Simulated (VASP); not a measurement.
Level of theory: PBE GGA, VASP's PBE PAW potentials (set 64) (plane waves; VASP).

VASP ran on this input.

INCAR:
```
SYSTEM = SnSe
LREAL = .FALSE.   # projection in real space or not
LASPH = .TRUE.   # aspherical one-centre terms
EDIFF = 1E-7   # SCF stop (eV)
ISIF = 2
LORBIT = 11   # lm-projected
PREC = Accurate
ENCUT = 400
NEDOS = 601   # DOS grid
LMAXMIX = 4   # l cut-off of mixed one-centre charges
ISMEAR = -5
LWAVE = .FALSE.
LCHARG = .TRUE.
NELM = 100
GGA = PE   # PBE
ALGO = Normal   # blocked Davidson
```

### KPOINTS
```
kpoints
0
gamma
  7 7 5
0 0 0
```

### POSCAR
```
SnSe
1.0
  5.1035600701   0.0000000000   0.0000000000
 -2.5517800350   4.4198119150   0.0000000000
  0.0000000000   0.0000000000   6.2097114449
Sn Se
2 2
direct
  0.3333330000   0.6666670000   0.9576466508
  0.6666670000   0.3333330000   0.4576466508
  0.3333330000   0.6666670000   0.4173533492
  0.6666670000   0.3333330000   0.9173533492
```

POTCAR, in this order: Sn_d Se (PBE.64 set). Program: vasp_std.

The run wrote:

### OSZICAR
```
       N       E                     dE             d eps       ncg     rms          rms(c)
DAV:   1     0.318382881964E+03    0.31838E+03   -0.17283E+04  1152   0.166E+03
DAV:   2     0.236184786857E+02   -0.29476E+03   -0.29238E+03  1216   0.418E+02
DAV:   3    -0.152027369594E+02   -0.38821E+02   -0.38395E+02  1456   0.151E+02
DAV:   4    -0.165357936775E+02   -0.13331E+01   -0.13324E+01  1256   0.312E+01
DAV:   5    -0.165826230207E+02   -0.46829E-01   -0.46818E-01  1608   0.569E+00    0.450E+00
DAV:   6    -0.160484998015E+02    0.53412E+00   -0.18964E+00  1456   0.584E+00    0.274E+00
DAV:   7    -0.160435199554E+02    0.49798E-02   -0.27560E-01  1544   0.200E+00    0.134E+00
DAV:   8    -0.160475717328E+02   -0.40518E-02   -0.33531E-02  1560   0.134E+00    0.160E-01
DAV:   9    -0.160477039960E+02   -0.13226E-03   -0.70185E-03  1568   0.494E-01    0.879E-02
DAV:  10    -0.160485712693E+02   -0.86727E-03   -0.11632E-03  1424   0.177E-01    0.288E-02
DAV:  11    -0.160487353095E+02   -0.16404E-03   -0.19844E-04  1456   0.717E-02    0.108E-02
DAV:  12    -0.160487577181E+02   -0.22409E-04   -0.25295E-05  1312   0.389E-02    0.371E-03
DAV:  13    -0.160487631618E+02   -0.54437E-05   -0.69303E-06  1288   0.106E-02    0.205E-03
DAV:  14    -0.160487639174E+02   -0.75559E-06   -0.13474E-06  1208   0.807E-03    0.646E-04
DAV:  15    -0.160487639639E+02   -0.46441E-07   -0.69924E-08  1032   0.196E-03
   1 F= -.16048764E+02 E0= -.16048764E+02  d E =0.000000E+00
```

File OUTCAR:
```
------------------------ aborting loop because EDIFF is reached ----------------------------------------
  FORCE on cell =-STRESS in cart. coord.  units (eV):
  Direction    XX          YY          ZZ          XY          YZ          ZX
  --------------------------------------------------------------------------------------
  Total        0.0735751      0.0735751     -0.3214803      0.0000000      0.0000000      0.0000000
  in kB        0.8415753      0.8415750     -3.6771932      0.0000000      0.0000000      0.0000000
  external PRESSURE =      -0.6646810 kB  Pullay stress =       0.0000000 kB
  volume of cell :      140.07
      direct lattice vectors                 reciprocal lattice vectors
     5.103560070  0.000000000  0.000000000     0.195941654  0.113126986  0.000000000
    -2.551780035  4.419811915  0.000000000     0.000000000  0.226253972  0.000000000
     0.000000000  0.000000000  6.209711445     0.000000000  0.000000000  0.161038079
 POSITION                                       TOTAL-FORCE (eV/Angst)
 -----------------------------------------------------------------------------------
     -0.00000      2.94654      5.94671        -0.000000      0.000000     -0.016538
      2.55178      1.47327      2.84185        -0.000000     -0.000000     -0.016538
     -0.00000      2.94654      2.59164         0.000000     -0.000000      0.016538
      2.55178      1.47327      5.69650         0.000000     -0.000000      0.016538
 -----------------------------------------------------------------------------------
    total drift:                               -0.001805      0.001042      0.000934
  FREE ENERGIE OF THE ION-ELECTRON SYSTEM (eV)
  ---------------------------------------------------
  free  energy   TOTEN  =       -16.0487639639 eV

  energy  without entropy=      -16.0487639639  energy(sigma->0) =      -16.04876396

 total charge

# of ion       s       p       d       tot
------------------------------------------
    1        1.395   0.671   9.974  12.040
    2        1.395   0.671   9.974  12.040
    3        1.482   2.291   0.019   3.792
    4        1.482   2.291   0.019   3.792
--------------------------------------------------
tot          5.754   5.924  19.986  31.665
```
(Selected blocks of OUTCAR.)

OUTCAR:
```
 val. band max:        3.3087331778   @ k =   0.2857   0.2857   0.4000

 cond. band min:       4.4727503561   @ k =   0.1429   0.1429   0.4000


 Fermi energy:         3.3371184428

 k-point     1 :       0.0000    0.0000    0.0000
  band No.  band energies     occupation
      1     -18.1766      2.00000
      2     -18.1765      2.00000
      3     -18.1765      2.00000
      4     -18.1763      2.00000
      5     -18.1763      2.00000
      6     -18.1625      2.00000
      7     -18.1625      2.00000
      8     -18.1573      2.00000
      9     -18.1503      2.00000
     10     -18.1503      2.00000
     11      -9.9208      2.00000
     12      -8.9773      2.00000
     13      -2.8563      2.00000
     14      -1.7156      2.00000
     15      -0.9075      2.00000
     16       0.0501      2.00000
     17       0.0502      2.00000
     18       1.2667      2.00000
     19       1.2668      2.00000
     20       1.3381      2.00000
     21       4.6492      0.00000
     22       4.6493      0.00000
     23       6.1491      0.00000
     24       6.1491      0.00000

 k-point     2 :       0.1429    0.0000    0.0000
  band No.  band energies     occupation
      1     -18.1807      2.00000
      2     -18.1768      2.00000
      3     -18.1765      2.00000
      4     -18.1753      2.00000
      5     -18.1716      2.00000
      6     -18.1628      2.00000
      7     -18.1622      2.00000
      8     -18.1573      2.00000
      9     -18.1508      2.00000
     10     -18.1500      2.00000
     11      -9.8562      2.00000
     12      -8.9803      2.00000
     13      -3.0512      2.00000
     14      -2.0727      2.00000
     15      -1.0464      2.00000
     16      -0.0877      2.00000
     17       0.5439      2.00000
     18       1.1584      2.00000
     19       1.2062      2.00000
     20       1.6778      2.00000
     21       4.5456      0.00000
     22       4.9569      0.00000
     23       6.0963      0.00000
     24       6.4682      0.00000
...
```

Unless said otherwise, spin-orbit coupling is left out, though it shifts the bands of the heavy elements here.

The structure was generated: SnSe was put into the wurtzite type (P6_3mc), which need not be its known phase. It was relaxed first, which changed the volume by +31 % and flattened the Sn–Se layers almost to planes (c/a 1.22), so it is no longer a tetrahedral wurtzite structure.

The band edges are the highest filled and lowest empty levels on the 7×7×5 mesh only. The true edges can lie between its points, so the gap read from them is an upper bound to this level's gap.
